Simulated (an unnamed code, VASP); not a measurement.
## In2O: VASP beside the unnamed code

One calculation is typed for both programs; each brings its own data sets. How far apart do they land? The cell is generated by rule, not measured, and may not be a known phase. The cell is taken from a series of runs on this material, whose earlier steps may have relaxed, scaled, displaced or heated it; both programs get it as it stands.

Method: plane waves, with VASP 6.6.1 beside it; PBEsol, in the unnamed code.

The structure was built from a prototype and need not be the compound's stable phase.

### 1. Set-up

It takes space group Pmma (No. 51, orthorhombic). The conventional cell has a = 7.582 Å, b = 3.201 Å, c = 4.715 Å, α = 90.00°, β = 90.00°, γ = 90.00°. Nearest to O lie 4 In at 2.17 to 2.31 Å. Nearest to In lie 2 O at 2.17 Å. Nearest to In lie 2 O at 2.31 Å. Farther neighbours and most contacts between anions are not listed.

Coordinates:

```cif
data_structure
_symmetry_space_group_name_H-M 'P 1'
_symmetry_Int_Tables_number 1
_cell_length_a 7.5821
_cell_length_b 3.2008
_cell_length_c 4.7152
_cell_angle_alpha 90.000
_cell_angle_beta 90.000
_cell_angle_gamma 90.000
_cell_volume 114.43
loop_
_atom_site_label
_atom_site_type_symbol
_atom_site_fract_x
_atom_site_fract_y
_atom_site_fract_z
_atom_site_occupancy
O1 O 0.75000 0.00000 0.78030 1
O2 O 0.25000 0.00000 0.21970 1
In3 In 0.75000 0.50000 0.09068 1
In4 In 0.25000 0.50000 0.90932 1
In5 In 0.50000 0.00000 0.50000 1
In6 In 0.00000 0.00000 0.50000 1
```

### 2. The unnamed code: zone-centre phonons, PBEsol

The unnamed code runs on its default PAW (the set named soft_2) files.

Second derivatives magnify differences that forces hide, and they need a tight electronic threshold.

The input, input.yaml:

```yaml
crystal:
  lattice:
    - [7.5820999815, 0.0, 0.0]
    - [0.0, 3.2007792203, 0.0]
    - [0.0, 0.0, 4.715171308]
  atoms:
    - { symbol: O, position: [0.75, 0.0, 0.7802975253] }
    - { symbol: O, position: [0.25, 0.0, 0.2197024747] }
    - { symbol: In, position: [0.75, 0.5, 0.0906830313] }
    - { symbol: In, position: [0.25, 0.5, 0.9093169687] }
    - { symbol: In, position: [0.5, 0.0, 0.5] }
    - { symbol: In, position: [0.0, 0.0, 0.5] }
kpoints:
  mp_grid: { grid: [6, 12, 8] }
hamiltonian:
  xc: pbesol
scf:
  occupations: { method: methfessel_paxton, width: 0.2 }
output:
  eigenvalues: true
phonons:
  method: dfpt
```

The run is started by

```sh
$ dft run input.yaml --threads 8 --pin off --max-ram 14336MiB --backend cpu --events-out ev --progress --plain --runs-dir out
```

Numbers of over 12 decimals in the logs are rounded to 6 here.

The log of the run:

```text
zone centre: on kpoints.mp_grid the ground state, and the responses unless they are solved on pairs of k-points, stand on 182 of the mesh's 576 k-points, reduced under 2 symmetry operations, with k and −k counted as one. Each operation leaves every solved displacement unchanged or reverses it
Engine: dft, x86_64-unknown-linux-gnu
Pseudopotentials: kind: paw
Pseudopotential: O, paw, valence charge 6, recommended cutoff 420 eV (normal), O.paw
Pseudopotential: In, paw, valence charge 13, recommended cutoff 420 eV (normal), In.paw
Functional definition: PBEsol
  exchange = pbesol_x
  correlation = pbesol_c
Crystal: 6 atoms, lattice volume = 114.431 Å³
Basis set: ecut = 420 eV, 2245 PW (Γ), exchange–correlation on 108×48×64 points (8 copies of the dense FFT grid, shifted against one another)
Bands: 39, of which v1, the nominal top of the filled ones, is band 32 counted from 1 (31 counted from 0)
Symmetry: 8 space group operations
k-points: 182 of 576 (irreducible under 2 space group operations, time reversal used)
Non-local potential: O, projectors of the file, l = 0: 2, l = 1: 2, l = 2: 1
Non-local potential: In, projectors of the file, l = 0: 2, l = 1: 2, l = 2: 2, l = 3: 2
PAW form: soft (Blöchl's): semilocal exchange-correlation on the pseudo side does not see the compensation charge
PAW frozen core: O, regenerated for the run's functional, and the local potential with it (the file was generated under x = pbe(κ = 0.804, μ = 0.219515), c = pbe(β = 0.066725))
PAW frozen core: In, regenerated for the run's functional, and the local potential with it (the file was generated under x = pbe(κ = 0.804, μ = 0.219515), c = pbe(β = 0.066725))
PAW one-centre angular grid: O, 110 points (default); XC on 64 Gauss nodes
PAW one-centre angular grid: In, 590 points (default); XC on 64 Gauss nodes
Initial density: superposition of atomic densities (neutral atoms: chi_scale 0, normalization atom), corrected by the library's trained network
Initial wavefunctions: pseudopotential atomic-orbital guess
Functional: x = pbesol(κ = 0.804, μ = 0.123457), c = pbesol(β = 0.046)
SCF iter   1: F=—  HF=-23222.470113 eV  |F-HF|=—  |Δ(HF+E_count)|=         —  Δρ=1.66e-2  dr2=3.12e-1  ethr=1.77e-3  ⟨swp⟩=6.7  Hψ=28475  notcnv=0
preconditioner: auto → Kerker (q_TF=auto, 2.476 Å⁻¹)  [metal: Δε(μ)=0.059 eV  Ē_g=14.833 eV  σ=0.200 eV  W_gap=0.25  n_scr=24 (ndim 8)  ℏωp=27.8 eV  f_vac=0.000  D(μ)=1.31/eV (n_scr^D=4)]
SCF iter   2: F=—  HF=-23222.416266 eV  |F-HF|=—  |Δ(HF+E_count)|=   5.38e-2  S|Δr|=    0.00e0  Δρ=6.23e-3  dr2=5.60e-2  ethr=4.87e-4  ⟨swp⟩=1.0  Hψ=8574  notcnv=0  defer=2
SCF iter   3: F=—  HF=-23222.405703 eV  |F-HF|=—  |Δ(HF+E_count)|=   1.06e-2  S|Δr|=    0.00e0  Δρ=1.23e-3  dr2=2.42e-3  ethr=8.74e-5  ⟨swp⟩=2.0  Hψ=8425  notcnv=0  defer=2
SCF iter   4: F=—  HF=-23222.405054 eV  |F-HF|=—  |Δ(HF+E_count)|=   6.49e-4  S|Δr|=    0.00e0  Δρ=3.42e-4  dr2=1.95e-4  ethr=3.78e-6  ⟨swp⟩=2.0  Hψ=8485  notcnv=0  defer=2
SCF iter   5: F=—  HF=-23222.405035 eV  |F-HF|=—  |Δ(HF+E_count)|=   1.96e-5  S|Δr|=    0.00e0  Δρ=1.52e-4  dr2=3.05e-5  ethr=3.05e-7  ⟨swp⟩=2.2  Hψ=10380  notcnv=0  defer=2
SCF iter   6: F=—  HF=-23222.405030 eV  |F-HF|=—  |Δ(HF+E_count)|=   4.46e-6  S|Δr|=    0.00e0  Δρ=2.83e-5  dr2=1.60e-6  ethr=4.77e-8  ⟨swp⟩=2.0  Hψ=10339  notcnv=0  defer=2
SCF iter   7: F=—  HF=-23222.405030 eV  |F-HF|=—  |Δ(HF+E_count)|=   4.19e-7  S|Δr|=    0.00e0  Δρ=1.23e-5  dr2=1.95e-7  ethr=2.50e-9  ⟨swp⟩=3.0  Hψ=12926  notcnv=0  defer=5
SCF iter   8: F=—  HF=-23222.405030 eV  |F-HF|=—  |Δ(HF+E_count)|=   1.29e-8  S|Δr|=    0.00e0  Δρ=2.21e-6  dr2=7.13e-9  ethr=3.05e-10  ⟨swp⟩=3.0  Hψ=12943  notcnv=0  defer=5
SCF iter   9: F=—  HF=-23222.405030 eV  |F-HF|=—  |Δ(HF+E_count)|=   1.03e-9  S|Δr|=    0.00e0  Δρ=6.74e-7  dr2=4.57e-10  ethr=1.11e-11  ⟨swp⟩=2.0  Hψ=12231  notcnv=0  defer=5
SCF iter  10: F=—  HF=-23222.405030 eV  |F-HF|=—  |Δ(HF+E_count)|=    0.00e0  S|Δr|=    0.00e0  Δρ=1.63e-7  dr2=4.23e-11  ethr=1.00e-12  ⟨swp⟩=2.0  Hψ=12332  notcnv=0  defer=5
SCF iter  11: F=-23222.405030 eV  HF=-23222.405030 eV  |F-HF|=1.09e-11  |Δ(HF+E_count)|=  3.64e-12  S|Δr|=    0.00e0  Δρ=5.78e-8  dr2=5.48e-12  ethr=1.00e-12  ⟨swp⟩=10.1  Hψ=35590  notcnv=0
the search or the solves at the SCF's close seem to have found levels that the self-consistency loop had missed (the run counts 1). By its estimate they hold under 1e-12 electrons; where the run keeps them, the occupations were computed again with them
SCF 1 converged in 11 iterations: F = -23222.405030 eV  dr2 = 5.48e-12
  greatest PAW one-centre occupation: 0.986 electrons in one spin orbital (limit 2), on the In atom at site 5 (counted from 0), in its partial waves of l = 2
DFPT response loops at Γ: preconditioner auto → Kerker (q_TF=auto, 2.476 Å⁻¹) (partly filled bands, converged f_vac=0.000); β = 1.00, the filter's whole step (`scf.mixing.beta` (0.50) is not read by the response loops under this deck's `scf.mixing.preconditioner`; to damp them name `kerker` or `kerker_dos`, under which they read `scf.mixing.beta`, and type it under 1.00, their step now; both keys bind the ground state too); Broyden in place of MSR1
SCF converged after 11 iterations
Stability not checked: this state was not tested for a lower state beside it, because cold or Methfessel-Paxton smearing, or corrected tetrahedra, fill the levels in a way that the test cannot read (fill_not_monotonic; see scf.lower_state_search)
Free energy (F): -23222.405030 eV
Harris-Foulkes:  -23222.405030 eV  (|F-HF|=1.09e-11)
Internal energy: -23222.404419 eV  (E = F + TS)
E sigma→0 (E₀):  -23222.404877 eV
Entropy (-TS):   -0.000611 eV (-0.102 meV/atom)
Fermi energy:    10.265123 eV
--- Per-component energies (eV) ---
  E_band       = -81.451041
  E_kinetic    = 1319.311915
  E_local      = -4970.312585  (includes V_loc(G=0)·N_el)
  E_nonlocal   = 1571.954810
  E_hartree    = 1932.103618
  E_xc         = -999.118098
  E_vxc        = -585.823512  (∫ρ·V_xc dr)
  E_paw        = -16639.798292  (= ΣΔE_a)
  E_vpaw       = -1280.793669  (= ΣTr[D̂ρ^β])
  E_aug_tail   = 0.004818  (compensation charges beyond the density's cutoff)
  E_ewald      = -5437.564790
  E_core_change = 1.014186  (= ΣΔE_core)
  E_smearing   = -0.000611  (= −TS)
  E_closure    = 0.000000  (closes the sum)
  Σ components = -23222.405030   (vs F -23222.405030, Δ=0.00e0)
--- Band table (eV; the first three rows and the last of 182) ---
  k-point 0: bands = [... 28 lower, 6.9520, 7.1322, 9.1140, 10.6149, 11.8116, 12.0644, 12.4431, 13.5084, ... 3 higher]
  k-point 1: bands = [... 28 lower, 6.9724, 7.1381, 8.9094, 10.0377, 11.0222, 12.6870, 12.9843, 13.7783, ... 3 higher]
  k-point 2: bands = [... 28 lower, 7.1514, 7.2564, 8.4386, 9.4946, 9.9985, 12.1771, 14.3898, 14.4182, ... 3 higher]
  k-point 181: bands = [... 28 lower, 7.1553, 7.1553, 10.0225, 10.0225, 10.7897, 10.7897, 11.2968, 11.2968, ... 3 higher]
--- Phonons (Γ-DFPT): 9 representative perturbations + reference, on 182 of 576 k-points (Σ response iterations 29) ---
  k mesh reduced under 2 symmetry operations, with k and −k counted as one. Each operation leaves every solved displacement unchanged or reverses it
  ASR residual: 6.285e-5 → 0.000e0 eV/Å²; symmetrization residual: 4.352e-6 eV/Å²
  ASR residual per site (eV/Å²): 1.86e-5 1.86e-5 1.93e-5 1.93e-5 6.29e-5 6.29e-5
  Γ frequencies (cm⁻¹): 0.00 0.00 0.00 13.80 33.60 51.00 67.21 84.14 100.19 116.45 125.79 164.88 221.79 241.91 325.37 338.78 351.44 365.62
  non-analytic LO–TO correction: not included (Born effective charges unavailable; polar crystals: no LO–TO splitting at Γ)
```

Elapsed: 79 s, on 8 threads of Intel Xeon Platinum 8488C (Sapphire Rapids), shared host; peak memory 3.1 GiB.

(Part 1 of 3 ends here.)

[Lines on the potential files, build, host, timing and source positions are cut from VASP's logs without a mark.]

[Logs are printed without paths, hosts, clocks, repeated set-up lines and the standing remarks that a program may print on its own settings, such as how far it seeks lower states.]

[Hosts, paths, dates, database ids (printed as entryN), source tags and the programs' standing remarks are cut or masked in the printed files.]

[VASP runs that did not converge can be left out without a line of their own.]
